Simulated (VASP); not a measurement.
A VASP 6.6.1 single-point calculation on SiC

INCAR

```
PREC = Accurate
EDIFF = 1E-7
METAGGA = M06L
IBRION = -1
LREAL = .FALSE.
LASPH = .TRUE.
LWAVE = .FALSE.
SIGMA = 0.02
ENCUT = 520
ISMEAR = -1
ISIF = 2
LCHARG = .FALSE.
NELM = 56
NSW = 0
NBANDS = 16
```

KPOINTS

```
KPOINTS created by Atomic Simulation Environment
0
Gamma
12 12 6
0 0 0
```

POSCAR

```
Si C
 1.0000000000000000
     3.0753562392093943    0.0000000000000000   -0.0000000000000000
    -1.5376781196046971    2.6633366288423082    0.0000000000000000
    -0.0000000000000000    0.0000000000000000    5.0481080910129448
 Si  C
   2   2
Cartesian
 -0.0000000000000001  1.7755577525615387 -0.0020616419070018
  1.5376781196046969  0.8877788762807693  2.5219924035994703
 -0.0000000000000001  1.7755577525615387  1.8951021760368558
  1.5376781196046969  0.8877788762807693  4.4191562215433278
```

The recommended PBE PAW datasets give the neutral cell 16 valence electrons.

Command

```
mpirun -np 1 vasp_std
```

Question: How does this run end, and what does it give?

Answer: It didn't converge.

OSZICAR

```
N       E                     dE             d eps       ncg     rms          rms(c)
DAV:   1     0.660458219116E+07    0.66046E+07   -0.60806E+08  2472   0.356E+08
DAV:   2    -0.114185128359E+08   -0.18023E+08   -0.13732E+08  4864   0.655E+07
DAV:   3    -0.118881306873E+09   -0.10746E+09   -0.10294E+09  4864   0.948E+07
DAV:   4    -0.229495440470E+09   -0.11061E+09   -0.10930E+09  4864   0.256E+08
DAV:   5    -0.275950871187E+09   -0.46455E+08   -0.45229E+08  4864   0.149E+08    0.161E+02
DAV:   6     0.179166334440E+03    0.27595E+09   -0.41738E+04  3624   0.128E+03    0.348E+02
DAV:   7    -0.217400851543E+05   -0.21919E+05   -0.21313E+05  4864   0.703E+02    0.941E+01
DAV:   8     0.225015208211E+03    0.21965E+05   -0.35964E+04  3848   0.116E+03    0.180E+02
DAV:   9    -0.514502069567E+05   -0.51675E+05   -0.51004E+05  4232   0.182E+03    0.108E+02
DAV:  10     0.277421039596E+03    0.51728E+05   -0.32670E+04  4256   0.113E+03    0.242E+02
...
DAV:  48    -0.550665139402E+02    0.82683E+03   -0.17435E+04  2480   0.107E+03    0.575E+01
DAV:  49    -0.467865769005E+05   -0.46732E+05   -0.45230E+05  3880   0.112E+03    0.109E+02
DAV:  50     0.640206573713E+03    0.47427E+05   -0.28324E+04  3112   0.133E+03    0.741E+01
DAV:  51    -0.296508748842E+02   -0.66986E+03   -0.59506E+03  4280   0.414E+02    0.628E+01
DAV:  52    -0.168974403772E+05   -0.16868E+05   -0.16196E+05  4272   0.458E+02    0.104E+02
DAV:  53     0.615186288642E+03    0.17513E+05   -0.29692E+04  3088   0.134E+03    0.112E+02
DAV:  54    -0.356024889855E+02   -0.65079E+03   -0.58524E+03  4208   0.415E+02    0.600E+01
DAV:  55    -0.211912014710E+05   -0.21156E+05   -0.20420E+05  4320   0.551E+02    0.102E+02
DAV:  56     0.602242560898E+03    0.21793E+05   -0.29643E+04  3192   0.133E+03
   1 F= 0.60224256E+03 E0= 0.60224355E+03  d E =-.197422E-02
```

Standard output (part)

```
POSCAR found type information on POSCAR SiC
 POSCAR found :  2 types and       4 ions
 LDA part: xc-table for (None), standard interpolation
 POSCAR, INCAR and KPOINTS ok, starting setup
 WAVECAR not read
 entering main loop
|     The electronic self-consistency was not achieved in the given           |
|     number of steps (NELM). The forces and other quantities evaluated       |
|     might not be reliable so examine the results carefully. If you find     |
|     spurious results, we suggest increasing NELM, if you were close to      |
|     convergence or switching to a different ALGO or adjusting the           |
|     density mixing parameters otherwise.                                    |
```

Cost: the VASP run behind this (4 atoms in its input) lasted 7.4 min of wall time on one MPI rank of Intel Xeon Platinum 8488C. The host was shared with other jobs, which can slow a run.
